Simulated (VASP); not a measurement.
# LaSi3Ru with r2SCAN: from relaxation to properties, part 2 of 6

How well does r2SCAN reproduce what experiment finds for LaSi3Ru? The cell is relaxed first, and properties follow on it. The start is a computed cell from the Materials Project.

VASP 6.6.1; r2SCAN; plane waves and PAW (La, Si, Ru_pv).

Still holding for the runs below: This run has no spin polarisation. Its electron count is odd, so without a moment it is a metal by construction. The k-mesh is coarse for a metal.

So far. Step 2 (Full relaxation (r2SCAN)): It ends with a largest force of 0.007 eV/Å and a pressure of -0.04 GPa.

## 3. Density, ELF and potential (r2SCAN)

A single point on the relaxed cell gives a clean self-consistent state, with density, ELF and potential written out.

The input, INCAR:

```
SYSTEM = LaSi3Ru
PREC = Accurate
ENCUT = 400
EDIFF = 1E-06
NELM = 100
ISMEAR = 0
SIGMA = 0.05
LREAL = .FALSE.
ALGO = Normal
METAGGA = R2SCAN
LASPH = .TRUE.
NBANDS = 24
LORBIT = 11
LWAVE = .FALSE.
LCHARG = .TRUE.
ISIF = 2
LELF = .TRUE.
LVHAR = .TRUE.
```

The input, POSCAR:

```
LaSi3Ru
1.0
    0.0000000000     -4.2525740404      0.0000000000
   -4.2525740404      0.0000000000      0.0000000000
    2.1262870202     -2.1262870202     -5.0089520901
La Si Ru
1 3 1
Direct
    0.9978202898      0.0021797102      0.0043594203
    0.4187652921      0.5812347079      0.1624694159
    0.2609087486      0.2390912514      0.4781825028
    0.7609087486      0.7390912514      0.4781825028
    0.6555979108      0.3444020892      0.6888041783
```

The input, KPOINTS:

```
Automatic mesh
0
Gamma
6 6 6
0 0 0
```

Potentials, in the order of the species: La, Si and Ru_pv (PBE family, release 64).

Command:

```bash
mpirun -np 4 vasp_std
```

What it wrote:

```text
[banner, memory and clock lines left out]
running    4 mpi-ranks, on    1 nodes
 distrk:  each k-point on    4 cores,    1 groups
 distr:  one band on    1 cores,    4 groups

 POSCAR found type information on POSCAR LaSiRu
 POSCAR found :  3 types and       5 ions
 [... a notice as in an earlier step ...]

 LDA part: xc-table for (None), standard interpolation
 POSCAR, INCAR and KPOINTS ok, starting setup
 FFT: planning ... GRIDC
 FFT: planning ... GRID_SOFT
 FFT: planning ... GRID
 WAVECAR not read
 entering main loop
       N       E                     dE             d eps       ncg     rms          rms(c)
DAV:   1     0.195564872580E+03    0.19556E+03   -0.14797E+04  1816   0.160E+03
DAV:   2    -0.547580890735E+02   -0.25032E+03   -0.24193E+03  1616   0.332E+02
DAV:   3    -0.927777658882E+02   -0.38020E+02   -0.37032E+02  2304   0.119E+02
DAV:   4    -0.950878301290E+02   -0.23101E+01   -0.22929E+01  2424   0.347E+01
DAV:   5    -0.951974197982E+02   -0.10959E+00   -0.10951E+00  2144   0.598E+00    0.180E+01
DAV:   6    -0.855949809835E+02    0.96024E+01   -0.13640E+01  2064   0.271E+01    0.612E+00
DAV:   7    -0.851566936889E+02    0.43829E+00   -0.48905E+00  2416   0.170E+01    0.509E+00
DAV:   8    -0.851492589044E+02    0.74348E-02   -0.42773E-01  2272   0.503E+00    0.202E+00
DAV:   9    -0.851531490307E+02   -0.38901E-02   -0.17491E-01  2200   0.299E+00    0.830E-01
DAV:  10    -0.851525356442E+02    0.61339E-03   -0.32204E-02  2464   0.155E+00    0.169E-01
DAV:  11    -0.851530317268E+02   -0.49608E-03   -0.20159E-03  2320   0.264E-01    0.822E-02
DAV:  12    -0.851534549976E+02   -0.42327E-03   -0.23175E-03  2320   0.303E-01    0.640E-02
DAV:  13    -0.851532348744E+02    0.22012E-03   -0.71812E-04  2240   0.231E-01    0.347E-02
DAV:  14    -0.851532373642E+02   -0.24897E-05   -0.63445E-05  2056   0.506E-02    0.857E-03
DAV:  15    -0.851532380392E+02   -0.67497E-06   -0.85106E-06  2528   0.262E-02
   1 F= -.85153238E+02 E0= -.85152199E+02  d E =-.207855E-02
```

It took 40 s on 4 MPI ranks of Intel Xeon Platinum 8488C (Sapphire Rapids), shared host; peak memory 0.61 GiB; 2.6 min of CPU time.

Parts of OUTCAR (step 3):

```text
  LATTYP: Found a body centered tetragonal cell.
 ALAT       =     4.2525740404
 C/A-ratio  =     2.3557271631

The static configuration has the point symmetry C_4v.

 Found     30 irreducible k-points:

   ENCUT  =  400.0 eV  29.40 Ry    5.42 a.u.   6.93  6.93  9.53*2*pi/ulx,y,z

   NELECT =      37.0000    total number of electrons

 E-fermi :   9.4597

 k-point     1 :       0.0000    0.0000    0.0000
  band No.  band energies     occupation
    ...
     14       6.6028      2.00000
     15       7.4404      2.00000
     16       7.6846      2.00000
     17       8.6931      2.00000
     18       8.6931      2.00000
     19      10.0752      0.00000
     20      10.0752      0.00000
     21      11.4432      0.00000
     22      12.1505      0.00000
     23      12.3023      0.00000
    ...

 k-point     2 :       0.1667    0.0000    0.0000
  band No.  band energies     occupation
    ...
     15       7.2457      2.00000
     16       7.6082      2.00000
     17       8.6796      2.00000
     18       8.7204      2.00000
     19       9.4751      0.66461
     20       9.6464      0.00000
     21      11.4996      0.00000
     22      12.2185      0.00000
     23      12.4030      0.00000
     24      12.4921      0.00000

  Total       -0.0244438     -0.0244438     -0.0358550      0.0000000      0.0000000      0.0000000
  in kB       -0.4323431     -0.4323431     -0.6341764      0.0000000      0.0000000      0.0000000
  external PRESSURE =      -0.4996209 kB  Pullay stress =       0.0000000 kB

  energy-cutoff  :      400.00
  volume of cell :       90.58
      direct lattice vectors                 reciprocal lattice vectors
     0.000000000 -4.252574040  0.000000000     0.000000000 -0.235151696  0.099821278
    -4.252574040  0.000000000  0.000000000    -0.235151696  0.000000000 -0.099821278
     2.126287020 -2.126287020 -5.008952090     0.000000000  0.000000000 -0.199642556

 POSITION                                       TOTAL-FORCE (eV/Angst)
 -----------------------------------------------------------------------------------
     -0.00000     -4.25257     -0.02184         0.000000     -0.000000      0.003001
     -2.12629     -2.12629     -0.81380        -0.000000      0.000000      0.005417
      0.00000     -2.12629     -2.39519        -0.000000      0.000000     -0.006186
     -2.12629     -4.25257     -2.39519        -0.000000      0.000000     -0.006186
     -0.00000     -4.25257     -3.45019         0.000000     -0.000000      0.003954
 -----------------------------------------------------------------------------------
    total drift:                               -0.000532      0.000532      0.004163

  FREE ENERGIE OF THE ION-ELECTRON SYSTEM (eV)
  ---------------------------------------------------
  free  energy   TOTEN  =       -85.1532380392 eV

  energy  without entropy=      -85.1511594916  energy(sigma->0) =      -85.15219877

[... 4 parts as in an earlier step ...]

[... 7 further parts left out ...]
```

This step gave:

```
SCF cycles              : 15
free energy (TOTEN)     : -85.1532 eV
energy at zero smearing : -85.1522 eV
pressure                : -0.04996 GPa
```

Valence electrons inside each PAW sphere by angular momentum. Sphere charges, by row:

```
atom  s (e)  p (e)  d (e)  f (e)  tot (e)
 La1  1.989  5.681  0.749  0.144    8.563
 Si2  0.785  0.876      0      0     1.66
 Si3  0.773  0.843      0      0    1.616
 Si4  0.773  0.843      0      0    1.616
 Ru5  0.385  6.309  6.244      0    12.94
```

ELF in the ac plane of the conventional cell at fractional y = 0.000, with atoms of La and Si and Ru within 0.2 Å of it. It is the smooth field of the valence electrons, not physical close to the nuclei.

Ten even steps from '_' (0.02) to '@' (0.87), each cell a mean:
```
**%%@@##::__________==@@@@##
@@@@%%==..__......__::**@@@@
**++::....--++++==::....--**
______::==####%%##**--..____
____..==**##****##**++--..__
....::==++==::::--==++--::..
======++**==::..--++**++====
########%%%%##**##%%%%######
==**%%%%%%%%@@@@@@%%%%%%##++
..--##%%%%##########%%%%++::
::==##%%**==------++####**--
%%%%%%##++--..__..==**%%%%%%
******++==::____..--++******
==--------::::::::----::----
--==--::--==++++++--::--==--
__::==--==##%%%%##**----==__
::======##%%####%%%%++====--
------**%%##--::++%%##==----
::--==####++::..--####++--::
::::--++####****####**==--::
::::..::==##%%@@%%**--....::
%%##++::..==**##++::..--**%%
%%@@@@**::..::::....==%%@@@@
--##@@%%--________..++@@@@++
```
Columns run along a (4.3 Å), rows up along c (10.0 Å), edges of the conventional cell, whose origin can differ from the input's. Atoms in or near the plane, at fractional coordinates: La at (0.00, 0.00), Si at (0.00, 0.58), Si at (0.50, 0.24), Si at (0.50, 0.74), Ru at (0.00, 0.34).

Electrostatic potential energy in the ac plane of the conventional cell at fractional y = 0.000, with atoms of La and Si and Ru within 0.2 Å of it. With pseudopotentials it is smooth inside the atoms' cores, unlike the true potential.

Values in eV, 24 rows by 14 columns, each cell a mean:
```
-96 -87 -52 -19  -6   0   2   2   1  -2 -10 -32 -71 -94
-57 -43 -23  -9  -2   1   3   3   2   0  -5 -14 -32 -51
-12 -10  -6  -2   0   2   2   2   2   1  -1  -4  -7 -11
 -2  -1   0   0   0  -2  -3  -4  -3  -1   0   0  -1  -2
  2   2   1  -1  -5 -17 -35 -41 -27 -10  -3   0   1   2
  2   2   1  -3 -14 -49 -85 -92 -71 -31  -7  -1   2   2
  1   1   0  -3 -15 -52 -89 -95 -75 -33  -8  -1   1   1
 -8  -5  -3  -2  -7 -21 -43 -49 -33 -13  -4  -2  -4  -7
-55 -37 -14  -4  -2  -3  -5  -6  -4  -2  -2  -7 -24 -48
-96 -77 -33  -7  -1   1   1   1   1   1  -3 -15 -54 -90
-89 -68 -28  -6   0   2   2   2   2   1  -2 -13 -46 -82
-35 -23  -8  -1   1   2   2   2   2   2   0  -4 -14 -30
 -6  -4  -1   1   3   3   3   3   3   3   2   0  -2  -5
-27 -20  -8   0   2   3   3   3   3   3   2  -3 -13 -24
-57 -49 -31  -9   1   2   2   2   2   2  -2 -19 -41 -55
-68 -60 -41 -16  -2  -2  -3  -4  -2  -1  -6 -28 -51 -65
-58 -50 -32 -11  -6 -16 -35 -41 -27 -10  -6 -20 -41 -55
-30 -23 -11  -5 -14 -48 -85 -92 -71 -30  -7  -6 -16 -27
 -1   0   0  -3 -14 -52 -89 -95 -75 -32  -7  -1   0  -1
  1   1   1  -1  -6 -21 -43 -49 -33 -12  -3   0   1   1
 -5  -4  -2  -1  -1  -3  -5  -6  -4  -2  -1  -1  -3  -4
-27 -21 -11  -5  -1   0   1   1   1   0  -3  -8 -15 -25
-85 -69 -38 -14  -4   0   2   2   1  -1  -8 -23 -53 -79
-98 -95 -61 -23  -7  -1   2   2   1  -3 -12 -38 -81 -98
```
Columns run along a (4.3 Å; values clipped at the 3rd and 97th percentile), rows up along c (10.0 Å), edges of the conventional cell, whose origin can differ from the input's. Atoms in or near the plane, at fractional coordinates: La at (0.00, 0.00), Si at (0.00, 0.58), Si at (0.50, 0.24), Si at (0.50, 0.74), Ru at (0.00, 0.34).

Valence density in the ac plane of the conventional cell at fractional y = 0.000, with atoms of La and Si and Ru within 0.2 Å of it. It is the smooth field of the valence electrons, not physical close to the nuclei.

Values in e/Å³, 24 rows by 14 columns, each cell a mean:
```
 0.8  1.5  1.5  0.7  0.2  0.1  0.1  0.1  0.1  0.1  0.4  1.1  1.6  1.1
 1.5  1.3  0.8  0.4  0.1  0.1  0.1  0.1  0.1  0.1  0.2  0.5  1.1  1.5
 0.5  0.4  0.2  0.1  0.1  0.1  0.2  0.2  0.1  0.1  0.1  0.2  0.3  0.4
 0.1  0.1  0.1  0.1  0.2  0.2  0.3  0.3  0.3  0.2  0.1  0.1  0.1  0.1
 0.1  0.1  0.1  0.2  0.2  0.3  0.4  0.4  0.4  0.3  0.2  0.1  0.1  0.1
 0.1  0.1  0.1  0.2  0.3  0.3  0.1  0.0  0.2  0.3  0.2  0.2  0.1  0.1
 0.2  0.2  0.2  0.3  0.3  0.3  0.1  0.0  0.2  0.3  0.3  0.2  0.2  0.2
 0.3  0.3  0.3  0.3  0.4  0.4  0.4  0.3  0.4  0.4  0.3  0.3  0.3  0.3
 0.3  0.4  0.4  0.4  0.3  0.3  0.3  0.3  0.3  0.3  0.3  0.4  0.4  0.3
-0.1  0.2  0.4  0.4  0.3  0.2  0.2  0.2  0.2  0.2  0.3  0.4  0.3  0.1
 0.1  0.3  0.4  0.3  0.2  0.1  0.1  0.1  0.1  0.2  0.3  0.4  0.3  0.1
 0.5  0.5  0.4  0.3  0.2  0.1  0.1  0.1  0.1  0.1  0.2  0.3  0.4  0.5
 0.6  0.5  0.4  0.2  0.1  0.1  0.1  0.1  0.1  0.1  0.2  0.3  0.4  0.5
 1.5  1.1  0.5  0.3  0.2  0.1  0.1  0.1  0.1  0.1  0.2  0.4  0.7  1.3
 5.9  4.2  1.7  0.5  0.3  0.2  0.2  0.2  0.2  0.2  0.3  0.9  2.8  5.2
 8.0  6.3  2.9  0.8  0.4  0.3  0.3  0.3  0.3  0.3  0.5  1.5  4.5  7.4
 6.0  4.3  1.9  0.7  0.5  0.5  0.4  0.4  0.4  0.5  0.6  1.1  2.9  5.4
 1.8  1.2  0.7  0.5  0.5  0.4  0.1  0.0  0.3  0.5  0.5  0.6  0.9  1.5
 0.3  0.3  0.3  0.3  0.4  0.3  0.1  0.0  0.2  0.4  0.4  0.3  0.3  0.3
 0.2  0.2  0.2  0.2  0.3  0.4  0.3  0.3  0.4  0.3  0.3  0.2  0.2  0.2
 0.3  0.2  0.2  0.2  0.2  0.3  0.3  0.3  0.3  0.2  0.2  0.2  0.2  0.2
 1.0  0.8  0.5  0.2  0.2  0.2  0.2  0.2  0.2  0.2  0.2  0.3  0.6  0.9
 1.5  1.6  1.3  0.6  0.2  0.1  0.1  0.1  0.1  0.1  0.3  0.9  1.5  1.6
 0.0  1.2  1.6  0.9  0.3  0.1  0.1  0.1  0.1  0.1  0.5  1.2  1.6  0.6
```
Columns run along a (4.3 Å), rows up along c (10.0 Å), edges of the conventional cell, whose origin can differ from the input's. Atoms in or near the plane, at fractional coordinates: La at (0.00, 0.00), Si at (0.00, 0.58), Si at (0.50, 0.24), Si at (0.50, 0.74), Ru at (0.00, 0.34).

In this run the pressure is -0.05 GPa, small enough to go on.

[end of part 2 of 6]

[Lines on the potential files, build, host, timing and source positions are cut from VASP's logs without a mark.]

[Logs are printed without paths, hosts, clocks, repeated set-up lines and the standing remarks that a program may print on its own settings, such as how far it seeks lower states.]

[Hosts, paths, dates, database ids (printed as entryN), source tags and the programs' standing remarks are cut or masked in the printed files.]

[A measured line is paired with the nearest computed mode of its activity, which favours agreement.]

[In band tables of VASP the shares of atoms and orbitals are scaled to a sum of 1 inside the atoms' spheres.]
